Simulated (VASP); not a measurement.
# AlAg (P1) in VASP: notebook, part 2 of 2

VASP 6.6.1. The steps go on from the part before.

## 3. Single point, PBE

INCAR

```
SYSTEM = AlAg
PREC = Accurate
ENCUT = 400
EDIFF = 1E-6
ISMEAR = -1
SIGMA = 0.05
LREAL = .False.
LASPH = .True.
NELM = 120
ALGO = Normal
ISIF = 2
LWAVE = .False.
LCHARG = .False.
GGA = PE
NBANDS = 38
GGA_COMPAT = .False.
```

KPOINTS

```
Automatic mesh
0
Gamma
  3 5 2
  0 0 0
```

POSCAR

```
AlAg
1.0
    4.3543400000      2.4975910000      0.0283450000
   -1.4845290000      2.5548900000      0.0022500000
    1.4907410000      0.8630430000      8.7983530000
Al Ag
4 4
Direct
    0.1487307945      0.5093755813      0.1086918348
    0.6616772206      1.0319112833      0.1344476584
    0.3985732030      0.0514720288      0.8693793748
    0.8690164182      0.4321005437      0.8566839161
    0.1273300421      0.9838412675      0.6187182064
    0.6223493835      0.5449289375      0.6361876384
    0.4017661622      0.5250022623      0.3526109583
    0.8749497237      0.0805736625      0.3998336120
```

Potentials or basis: VASP PAW PBE potentials, release 64 (Al, Ag).

Launch:

```sh
cat potpaw_PBE.64/Al/POTCAR potpaw_PBE.64/Ag/POTCAR > POTCAR
mpirun -np 1 vasp_std > vasp.out
```

OUTCAR:

```text
SYSTEM = AlAg
   PREC = Accurate
   ENCUT = 400
   EDIFF = 1E-6
   ISMEAR = -1
   LREAL = .False.
   LASPH = .True.
   NELM = 120
   ISIF = 2
   GGA = PE

 ion  position               nearest neighbor table
   1  0.149  0.509  0.109-   3 2.64   7 2.74   3 2.77   2 2.79   2 2.87   4 2.89   8 2.98   2 2.99
                             2 3.04   8 3.19
   2  0.662  0.032  0.134-   7 2.58   7 2.60   4 2.76   1 2.79   8 2.80   1 2.87   3 2.94   1 2.99
                             1 3.04   4 3.07
   3  0.399  0.051  0.869-   4 2.59   6 2.61   1 2.64   6 2.64   1 2.77   5 2.86   4 2.92   2 2.94
                             4 2.98   4 3.24
   4  0.869  0.432  0.857-   6 2.55   3 2.59   5 2.63   2 2.76   5 2.79   1 2.89   3 2.92   3 2.98
                             2 3.07   3 3.24
   5  0.127  0.984  0.619-   8 2.55   4 2.63   4 2.79   6 2.82   6 2.84   3 2.86   7 2.86   7 2.97
                             6 3.01   6 3.01
   6  0.622  0.545  0.636-   4 2.55   3 2.61   8 2.63   3 2.64   8 2.74   5 2.82   5 2.84   7 2.97
                             5 3.01   5 3.01
   7  0.402  0.525  0.353-   2 2.58   2 2.60   1 2.74   8 2.82   5 2.86   8 2.90   6 2.97   5 2.97
                             8 2.98   8 3.08
   8  0.875  0.081  0.400-   5 2.55   6 2.63   6 2.74   2 2.80   7 2.82   7 2.90   1 2.98   7 2.98
                             7 3.08   1 3.19

  LATTYP: Found a triclinic cell.
 ALAT       =     9.3693642643
 B/A-ratio  =     0.9568831926
 C/A-ratio  =     0.3153763991
 COS(alpha) =     0.0004427054
 COS(beta)  =     0.0034219565
 COS(gamma) =     0.8509770830

  Lattice vectors:

 A1 = (  -2.8635990000,  -1.6345480000,   8.7700080000)
 A2 = (   1.4907410000,   0.8630430000,   8.7983530000)
 A3 = (  -1.4845290000,   2.5548900000,   0.0022500000)

Analysis of symmetry for initial positions (statically):
=====================================================================
 Subroutine PRICEL returns:
 Original cell was already a primitive cell.

 Routine SETGRP: Setting up the symmetry group for a
 triclinic supercell.

 Subroutine GETGRP returns: Found  1 space group operations
 (whereof  1 operations were pure point group operations)
 out of a pool of  2 trial point group operations.

The static configuration has the point symmetry C_1 .

Analysis of symmetry for dynamics (positions and initial velocities):
=====================================================================
 Subroutine PRICEL returns:
 Original cell was already a primitive cell.

 Routine SETGRP: Setting up the symmetry group for a
 triclinic supercell.

 Subroutine GETGRP returns: Found  1 space group operations
 (whereof  1 operations were pure point group operations)
 out of a pool of  2 trial point group operations.

The dynamic configuration has the point symmetry C_1 .

 Subroutine INISYM returns: Found  1 space group operations
 (whereof  1 operations are pure point group operations),
 and found     1 'primitive' translations

----------------------------------------------------------------------------------------

[... 59 lines left out ...]
 Following reciprocal coordinates:
            Coordinates               Weight
  0.000000  0.000000  0.000000      1.000000
  0.333333 -0.000000 -0.000000      2.000000
 -0.000000  0.200000 -0.000000      2.000000
  0.333333  0.200000  0.000000      2.000000
 -0.333333  0.200000 -0.000000      2.000000
 -0.000000  0.400000 -0.000000      2.000000
[... 8 lines left out ...]
  0.333333  0.400000  0.500000      2.000000
 -0.333333  0.400000  0.500000      2.000000
   k-points           NKPTS =     16   k-points in BZ     NKDIM =     16   number of bands    NBANDS=     38
   number of dos      NEDOS =    301   number of ions     NIONS =      8
   total plane-waves  NPLWV =  43200
   dimension x,y,z NGX =    36 NGY =   20 NGZ =   60
   dimension x,y,z NGXF=    72 NGYF=   40 NGZF=  120
   ions per type =               4   4
   NGX,Y,Z   is equivalent  to a cutoff of  11.92, 11.25, 11.13 a.u.
   NGXF,Y,Z  is equivalent  to a cutoff of  23.84, 22.50, 22.25 a.u.
 SYSTEM =  AlAg
   PREC   = accura    normal or accurate (medium, high low for compatibility)
   ISTART =      0    job   : 0-new  1-cont  2-samecut
   ICHARG =      2    charge: 1-file 2-atom 10-const
   ISPIN  =      1    spin polarized calculation?
   LNONCOLLINEAR =      F non collinear calculations
   LSORBIT =      F    spin-orbit coupling
   LASPH  =      T    aspherical Exc in radial PAW
   ENCUT  =  400.0 eV  29.40 Ry    5.42 a.u.   8.19  4.82 14.62*2*pi/ulx,y,z
   NELM   =    120;   NELMIN=  2; NELMDL= -5     # of ELM steps
   EDIFF  = 0.1E-05   stopping-criterion for ELM
   LREAL  =      F    real-space projection
   EDIFFG = 0.1E-04   stopping-criterion for IOM
   NSW    =      0    number of steps for IOM
   IBRION =     -1    ionic relax: 0-MD 1-quasi-New 2-CG
   NFREE  =      0    steps in history (QN), initial steepest desc. (CG)
   ISIF   =      2    stress and relaxation
   ISYM   =      2    0-nonsym 1-usesym 2-fastsym
   POTIM  = 0.5000    time-step for ionic-motion
   TEBEG  =    0.0;   TEEND  =   0.0 temperature during run
   PSTRESS=    0.0 pullay stress
   NELECT =      56.0000    total number of electrons
   NUPDOWN=      -1.0000    fix difference up-down
   EMIN   =  10.00;   EMAX   =-10.00  energy-range for DOS
   EFERMI =   0.00;   METHOD = LEGACY
   ISMEAR =    -1;   SIGMA  =   0.05  broadening in eV -4-tet -1-fermi 0-gaus
   EFERMI_NEDOS =   21; number of points for ismear=-14 and -15
   IALGO  =     38    algorithm
   IMIX   =      4    mixing-type and parameters
     AMIX     =   0.40;   BMIX     =  1.00
     AMIX_MAG =   1.60;   BMIX_MAG =  1.00
  volume/ion in A,a.u.               =      16.29       109.96
  Fermi-wavevector in a.u.,A,eV,Ry     =   1.235259  2.334301 20.760659  1.525865
  Thomas-Fermi vector in A             =   2.369916
   LORBIT       =      0    0 simple, 1 ext, 2 COOP (PROOUT), +10 PAW based schemes
   GGA     = PE    functional components
   LHFCALC =     F    Hartree Fock is set to
   AEXX    =    0.0000 exact exchange contribution
   IVDW    =     0    specifies the selected vdW correction
   LEPSILON=     F    determine dielectric tensor
   LRPA    =     F    only Hartree local field effects (RPA)
 non-spin polarized calculation
  energy-cutoff  :      400.00
  volume of cell :      130.36
 maximum number of plane-waves:      2382
 NGX is ok and might be reduce to    36
   NGX = 17   NGY =  9   NGZ = 29

 number of electron      56.0000011 magnetization

 Free energy of the ion-electron system (eV)
  ---------------------------------------------------
  ext. energy  EPLUGINS =         0.00000000
  ---------------------------------------------------
  free energy    TOTEN  =       -25.36240168 eV

  energy without entropy =      -25.34883731  energy(sigma->0) =      -25.35561949

 E-fermi :   8.8860     XC(G=0): -11.3536

 val. band max:        8.7313283027   @ k =  -0.3333   0.4000   0.0000
 cond. band min:       8.9342945665   @ k =   0.3333   0.2000   0.5000
 fundamental gap:      0.2029662637
 Fermi energy:         8.8859690510

 k-point     1 :       0.0000    0.0000    0.0000
  band No.  band energies     occupation
      1      -1.7070      2.00000
      2       0.5201      2.00000
      3       1.3871      2.00000
      4       1.8055      2.00000
      5       1.9758      2.00000
      6       2.0716      2.00000
[... 645 lines left out ...]
     37      14.2692      0.00000
     38      14.3977      0.00000

------------------------ aborting loop because EDIFF is reached ----------------------------------------

  FORCE on cell =-STRESS in cart. coord.  units (eV):
  Direction    XX          YY          ZZ          XY          YZ          ZX
  --------------------------------------------------------------------------------------
  -------------------------------------------------------------------------------------
  Total        5.4262120      3.9423879     10.2072686      1.2979508     -0.2888243     -0.7125206
  in kB       66.6912935     48.4542354    125.4532533     15.9525682     -3.5498177     -8.7572920
  external PRESSURE =      80.1995940 kB  Pullay stress =       0.0000000 kB

 VOLUME and BASIS-vectors are now :
 -----------------------------------------------------------------------------
  energy-cutoff  :      400.00
  volume of cell :      130.36
      direct lattice vectors                 reciprocal lattice vectors
     4.354340000  2.497591000  0.028345000     0.172424063  0.100222074 -0.039045442
    -1.484529000  2.554890000  0.002250000    -0.168383978  0.293566338 -0.000266354
     1.490741000  0.863043000  8.798353000    -0.000512425 -0.000397952  0.113783494

 POSITION                                       TOTAL-FORCE (eV/Angst)
 -----------------------------------------------------------------------------------
      0.05347      1.76667      0.96167        -0.186930      0.091753      0.918710
      3.03422      1.85016      1.20174         0.071977     -0.140535     -0.417806
      2.95513      1.87729      7.66052        -0.365075     -0.793785     -0.141434
      4.41962      4.01377      7.56301         0.591586      0.933536      0.494586
      0.01625      3.36561      5.44952         0.950414      0.566332      1.000372
      2.84935      3.49567      5.61627        -0.588318     -0.252552      0.214086
      1.49570      2.64909      3.11496        -0.439837     -0.106521      0.197365
      4.28626      2.73620      3.54286        -0.033817     -0.298228     -2.265880
 -----------------------------------------------------------------------------------
    total drift:                                0.000057     -0.000204     -0.000731

  FREE ENERGIE OF THE ION-ELECTRON SYSTEM (eV)
  ---------------------------------------------------
  free  energy   TOTEN  =       -25.3624016768 eV

  energy  without entropy=      -25.3488373120  energy(sigma->0) =      -25.35561949
```

Run time: 50 s. Hardware: 1 thread of Intel Xeon 8481C, shared host; peak memory 0.21 GiB.

Results:

- Free energy: -25.3624 eV
- Pressure: 8.0 GPa
- Largest force: 2.286 eV/Å
- Band gap on the k mesh: zero (bands 28 and 29 overlap by 1.24 eV)

Forces on the atoms (eV/Å):
```
Al  -0.187  0.092  0.919
Al   0.072 -0.141 -0.418
Al  -0.365 -0.794 -0.141
Al   0.592  0.934  0.495
Ag   0.950  0.566  1.000
Ag  -0.588 -0.253  0.214
Ag  -0.440 -0.107  0.197
Ag  -0.034 -0.298 -2.266
```

Stress tensor (GPa, compression positive):
```
 6.67  1.60 -0.88
 1.60  4.85 -0.35
-0.88 -0.35 12.55
```

Caveat: the k points lie up to 0.43 Å⁻¹ apart, too coarse for converged energies and pressures of a metal; forces of over 1 eV/Å act on the atoms, so gaps and moduli don't describe the material at rest.

The gap in the log of VASP goes by the Fermi energy; the results here count the filled bands.